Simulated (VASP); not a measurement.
# YIn (Pm-3m) in VASP: single point with r2SCAN

Aim: the single point of YIn with r2SCAN.

All numbers are computed with VASP 6.6.1; they aren't measurements. Logs are shortened: lines on timing, memory, paths and dates and some standing lists are left out, and cuts for length are marked.

### Step 1. The crystal as given

It takes space group Pm-3m (No. 221, cubic). The conventional cell has a = 3.810 Å, b = 3.810 Å, c = 3.810 Å, α = 90.00°, β = 90.00°, γ = 90.00°. Y (site symmetry m-3m) has 8 In at 3.30 Å as nearest neighbours. In (site symmetry m-3m) is surrounded by 8 Y at 3.30 Å.

The cell comes from a database or a generator and needn't be the stable form of this composition.

### Step 2. Single point, r2SCAN

The input, POSCAR:

```
YIn
1.0
    3.8100013548      0.0000000000      0.0000000000
    0.0000000000      3.8100013548      0.0000000000
    0.0000000000      0.0000000000      3.8100013548
Y In
1 1
Direct
    0.0000000000      0.0000000000      0.0000000000
    0.5000000000      0.5000000000      0.5000000000
```

The input, INCAR.step1:

```
SYSTEM = YIn
  PREC = Accurate
  ENCUT = 520
  ISMEAR = 0
  SIGMA = 0.05
  LREAL = .False.
  LASPH = .True.
  NELM = 100
  NBANDS = 19
  GGA = PE
  ALGO = Normal
  EDIFF = 1E-4
  LWAVE = .True.
  LCHARG = .False.
```

The input, INCAR.step2:

```
SYSTEM = YIn
  PREC = Accurate
  ENCUT = 520
  EDIFF = 1E-7
  ISMEAR = 0
  SIGMA = 0.05
  LREAL = .False.
  LASPH = .True.
  NELM = 100
  ALGO = Normal
  ISIF = 2
  LWAVE = .False.
  LCHARG = .False.
  METAGGA = R2SCAN
  LMIXTAU = .True.
  NBANDS = 19
  ISTART = 1
```

The input, KPOINTS:

```
Automatic mesh
0
Gamma
  10 10 10
  0 0 0
```

Potentials or basis: VASP PAW PBE potentials, release 64 (Y_sv, In_d).

Command:

```
> cat potpaw_PBE.64/Y_sv/POTCAR potpaw_PBE.64/In_d/POTCAR > POTCAR
> cp INCAR.step1 INCAR
> mpirun -np 1 vasp_std > vasp.out
> cp INCAR.step2 INCAR
> mpirun -np 1 vasp_std > vasp.out
```

OUTCAR:

```text
SYSTEM = YIn
   PREC = Accurate
   ENCUT = 520
   EDIFF = 1E-7
   ISMEAR = 0
   LREAL = .False.
   LASPH = .True.
   NELM = 100
   ISIF = 2
   METAGGA = R2SCAN
   ISTART = 1

 ion  position               nearest neighbor table
   1  0.000  0.000  0.000-   2 3.30   2 3.30   2 3.30   2 3.30   2 3.30   2 3.30   2 3.30   2 3.30

   2  0.500  0.500  0.500-   1 3.30   1 3.30   1 3.30   1 3.30   1 3.30   1 3.30   1 3.30   1 3.30

  LATTYP: Found a simple cubic cell.
 ALAT       =     3.8100013548

  Lattice vectors:

 A1 = (   3.8100013548,   0.0000000000,   0.0000000000)
 A2 = (   0.0000000000,   3.8100013548,   0.0000000000)
 A3 = (   0.0000000000,   0.0000000000,   3.8100013548)

Analysis of symmetry for initial positions (statically):
=====================================================================
 Subroutine PRICEL returns:
 Original cell was already a primitive cell.

 Routine SETGRP: Setting up the symmetry group for a
 simple cubic supercell.

 Subroutine GETGRP returns: Found 48 space group operations
 (whereof 48 operations were pure point group operations)
 out of a pool of 48 trial point group operations.

The static configuration has the point symmetry O_h .

Analysis of symmetry for dynamics (positions and initial velocities):
=====================================================================
 Subroutine PRICEL returns:
 Original cell was already a primitive cell.

 Routine SETGRP: Setting up the symmetry group for a
 simple cubic supercell.

 Subroutine GETGRP returns: Found 48 space group operations
 (whereof 48 operations were pure point group operations)
 out of a pool of 48 trial point group operations.

The dynamic configuration has the point symmetry O_h .

 Subroutine INISYM returns: Found 48 space group operations
 (whereof 48 operations are pure point group operations),
 and found     1 'primitive' translations

----------------------------------------------------------------------------------------

                                     Primitive cell

  volume of cell :      55.3064

  direct lattice vectors                    reciprocal lattice vectors
     3.810001355  0.000000000  0.000000000     0.262467098  0.000000000  0.000000000
     0.000000000  3.810001355  0.000000000     0.000000000  0.262467098  0.000000000
     0.000000000  0.000000000  3.810001355     0.000000000  0.000000000  0.262467098

  length of vectors
     3.810001355  3.810001355  3.810001355     0.262467098  0.262467098  0.262467098

  position of ions in fractional coordinates (direct lattice)
     0.000000000  0.000000000  0.000000000
     0.500000000  0.500000000  0.500000000

  ion indices of the primitive-cell ions
   primitive index   ion index
                 1           1
                 2           2

----------------------------------------------------------------------------------------

 KPOINTS: Automatic mesh

Automatic generation of k-mesh.
 Grid dimensions read from file:
 generate k-points for:   10   10   10

 Generating k-lattice:

  Cartesian coordinates                     Fractional coordinates (reciprocal lattice)
     0.026246710  0.000000000  0.000000000     0.100000000  0.000000000  0.000000000
     0.000000000  0.026246710  0.000000000     0.000000000  0.100000000  0.000000000
     0.000000000  0.000000000  0.026246710     0.000000000  0.000000000  0.100000000

  Length of vectors
     0.026246710  0.026246710  0.026246710

  Shift w.r.t. Gamma in fractional coordinates (k-lattice)
     0.000000000  0.000000000  0.000000000

 Subroutine IBZKPT returns following result:
 ===========================================

 Found     56 irreducible k-points:

 Following reciprocal coordinates:
            Coordinates               Weight
  0.000000  0.000000  0.000000      1.000000
  0.100000  0.000000  0.000000      6.000000
  0.200000  0.000000  0.000000      6.000000
  0.300000  0.000000  0.000000      6.000000
  0.400000  0.000000  0.000000      6.000000
  0.500000  0.000000  0.000000      3.000000
[... 16 lines left out ...]
  0.200000  0.100000  0.100000     24.000000
  0.300000  0.100000  0.100000     24.000000
 [... further k-points ...]
   k-points           NKPTS =     56   k-points in BZ     NKDIM =     56   number of bands    NBANDS=     19
   number of dos      NEDOS =    301   number of ions     NIONS =      2
   total plane-waves  NPLWV =  21952
   dimension x,y,z NGX =    28 NGY =   28 NGZ =   28
   dimension x,y,z NGXF=    56 NGYF=   56 NGZF=   56
   ions per type =               1   1
   NGX,Y,Z   is equivalent  to a cutoff of  12.22, 12.22, 12.22 a.u.
   NGXF,Y,Z  is equivalent  to a cutoff of  24.44, 24.44, 24.44 a.u.
 SYSTEM =  YIn
   PREC   = accura    normal or accurate (medium, high low for compatibility)
   ISTART =      1    job   : 0-new  1-cont  2-samecut
   ICHARG =      0    charge: 1-file 2-atom 10-const
   ISPIN  =      1    spin polarized calculation?
   LNONCOLLINEAR =      F non collinear calculations
   LSORBIT =      F    spin-orbit coupling
   LASPH  =      T    aspherical Exc in radial PAW
   ENCUT  =  520.0 eV  38.22 Ry    6.18 a.u.   7.08  7.08  7.08*2*pi/ulx,y,z
   NELM   =    100;   NELMIN=  2; NELMDL=  0     # of ELM steps
   EDIFF  = 0.1E-06   stopping-criterion for ELM
   LREAL  =      F    real-space projection
   EDIFFG = 0.1E-05   stopping-criterion for IOM
   NSW    =      0    number of steps for IOM
   IBRION =     -1    ionic relax: 0-MD 1-quasi-New 2-CG
   NFREE  =      0    steps in history (QN), initial steepest desc. (CG)
   ISIF   =      2    stress and relaxation
   ISYM   =      2    0-nonsym 1-usesym 2-fastsym
   POTIM  = 0.5000    time-step for ionic-motion
   TEBEG  =    0.0;   TEEND  =   0.0 temperature during run
   PSTRESS=    0.0 pullay stress
   NELECT =      24.0000    total number of electrons
   NUPDOWN=      -1.0000    fix difference up-down
   EMIN   =  10.00;   EMAX   =-10.00  energy-range for DOS
   EFERMI =   0.00;   METHOD = LEGACY
   ISMEAR =     0;   SIGMA  =   0.05  broadening in eV -4-tet -1-fermi 0-gaus
   EFERMI_NEDOS =   21; number of points for ismear=-14 and -15
   IALGO  =     38    algorithm
   IMIX   =      4    mixing-type and parameters
     AMIX     =   0.40;   BMIX     =  1.00
     AMIX_MAG =   1.60;   BMIX_MAG =  1.00
  volume/ion in A,a.u.               =      27.65       186.61
  Fermi-wavevector in a.u.,A,eV,Ry     =   1.239425  2.342173 20.900907  1.536173
  Thomas-Fermi vector in A             =   2.373908
   LORBIT       =      0    0 simple, 1 ext, 2 COOP (PROOUT), +10 PAW based schemes
   METAGGA = R2SCAN    functional components
   LHFCALC =     F    Hartree Fock is set to
   AEXX    =    0.0000 exact exchange contribution
   IVDW    =     0    specifies the selected vdW correction
   LEPSILON=     F    determine dielectric tensor
   LRPA    =     F    only Hartree local field effects (RPA)
 non-spin polarized calculation
 Gauss-broadening in eV      SIGMA  =   0.05
  energy-cutoff  :      520.00
  volume of cell :       55.31
 maximum number of plane-waves:      1504
   NGX = 15   NGY = 15   NGZ = 15

 number of electron      23.9999987 magnetization

 Free energy of the ion-electron system (eV)
  ---------------------------------------------------
  ext. energy  EPLUGINS =         0.00000000
  ---------------------------------------------------
  free energy    TOTEN  =       -44.07828024 eV

  energy without entropy =      -44.07700810  energy(sigma->0) =      -44.07764417

 E-fermi :   5.8163     XC(G=0): -10.8479

 val. band max:        5.8107280958   @ k =   0.5000   0.5000   0.3000
 cond. band min:       5.8773969702   @ k =   0.4000   0.1000   0.0000
 fundamental gap:      0.0666688745
 Fermi energy:         5.8163185662

 k-point     1 :       0.0000    0.0000    0.0000
  band No.  band energies     occupation
      1     -39.0024      2.00000
      2     -18.2537      2.00000
      3     -18.2537      2.00000
      4     -18.2537      2.00000
      5      -9.2400      2.00000
      6      -9.2400      2.00000
[... 11 lines left out ...]
     18       9.3241      0.00000
     19      12.5342      0.00000

 k-point     2 :       0.1000    0.0000    0.0000
  band No.  band energies     occupation
      1     -39.0013      2.00000
      2     -18.2726      2.00000
      3     -18.2524      2.00000
      4     -18.2524      2.00000
      5      -9.2387      2.00000
      6      -9.2277      2.00000
[... 11 lines left out ...]
     18       9.9688      0.00000
     19      13.0750      0.00000

 k-point     3 :       0.2000    0.0000    0.0000
  band No.  band energies     occupation
      1     -38.9985      2.00000
      2     -18.3217      2.00000
      3     -18.2489      2.00000
      4     -18.2489      2.00000
      5      -9.2353      2.00000
      6      -9.1956      2.00000
[... 11 lines left out ...]
     18      10.9410      0.00000
     19      13.7996      0.00000

 k-point     4 :       0.3000    0.0000    0.0000
  band No.  band energies     occupation
      1     -38.9951      2.00000
      2     -18.3815      2.00000
      3     -18.2446      2.00000
      4     -18.2446      2.00000
      5      -9.2310      2.00000
      6      -9.1723      2.00000
[... 11 lines left out ...]
     18      12.0209      0.00000
     19      13.1716      0.00000

 k-point     5 :       0.4000    0.0000    0.0000
  band No.  band energies     occupation
      1     -38.9923      2.00000
      2     -18.4292      2.00000
      3     -18.2411      2.00000
      4     -18.2411      2.00000
      5      -9.2276      2.00000
      6      -9.1783      2.00000
[... 11 lines left out ...]
     18      13.2094      0.00000
     19      13.2094      0.00000
[... 334 lines left out ...]
      2     -18.4153      2.00000
      3     -18.4153      2.00000
      4     -18.2197      2.00000
      5      -9.2552      2.00000
      6      -9.1998      2.00000
[... 11 lines left out ...]
     18      11.1945      0.00000
     19      11.5715      0.00000

 k-point    22 :       0.1000    0.1000    0.1000
  band No.  band energies     occupation
      1     -38.9992      2.00000
      2     -18.2726      2.00000
      3     -18.2681      2.00000
      4     -18.2681      2.00000
      5      -9.2199      2.00000
      6      -9.2199      2.00000
[... 11 lines left out ...]
     18      10.2337      0.00000
     19      14.3269      0.00000

 k-point    23 :       0.2000    0.1000    0.1000
  band No.  band energies     occupation
      1     -38.9964      2.00000
      2     -18.3180      2.00000
      3     -18.2664      2.00000
      4     -18.2644      2.00000
      5      -9.2170      2.00000
      6      -9.1879      2.00000
[... 11 lines left out ...]
     18      10.9648      0.00000
     19      14.6120      0.00000

 k-point    24 :       0.3000    0.1000    0.1000
  band No.  band energies     occupation
      1     -38.9930      2.00000
      2     -18.3767      2.00000
      3     -18.2610      2.00000
      4     -18.2599      2.00000
      5      -9.2135      2.00000
      6      -9.1817      2.00000
[... 11 lines left out ...]
     18      11.9643      0.00000
     19      13.8232      0.00000

 [... further k-points ...]
[... 5 lines left out ...]
  --------------------------------------------------------------------------------------
  -------------------------------------------------------------------------------------
  Total       -0.8739840     -0.8739840     -0.8739840     -0.0000000      0.0000000     -0.0000000
  in kB      -25.3185403    -25.3185403    -25.3185403     -0.0000000      0.0000000     -0.0000000
  external PRESSURE =     -25.3185403 kB  Pullay stress =       0.0000000 kB

 VOLUME and BASIS-vectors are now :
 -----------------------------------------------------------------------------
  energy-cutoff  :      520.00
  volume of cell :       55.31
      direct lattice vectors                 reciprocal lattice vectors
     3.810001355  0.000000000  0.000000000     0.262467098  0.000000000  0.000000000
     0.000000000  3.810001355  0.000000000     0.000000000  0.262467098  0.000000000
     0.000000000  0.000000000  3.810001355     0.000000000  0.000000000  0.262467098

 POSITION                                       TOTAL-FORCE (eV/Angst)
 -----------------------------------------------------------------------------------
      0.00000      0.00000      0.00000         0.000000      0.000000      0.000000
      1.90500      1.90500      1.90500         0.000000      0.000000      0.000000
 -----------------------------------------------------------------------------------
    total drift:                                0.000000      0.000000      0.000000

  FREE ENERGIE OF THE ION-ELECTRON SYSTEM (eV)
  ---------------------------------------------------
  free  energy   TOTEN  =       -44.0782802423 eV

  energy  without entropy=      -44.0770081044  energy(sigma->0) =      -44.07764417
```

Run time: 1.8 min. Hardware: 1 thread of Intel Xeon Platinum 8488C (Sapphire Rapids), shared host; peak memory 0.22 GiB.

What came out:

```
Free energy            : -44.0783 eV
Pressure               : -2.5 GPa
Band gap on the k mesh : none (metal or under the smearing width)
```

Caveat: the PAW data sets were made with another functional, which shifts forces and pressure a little.
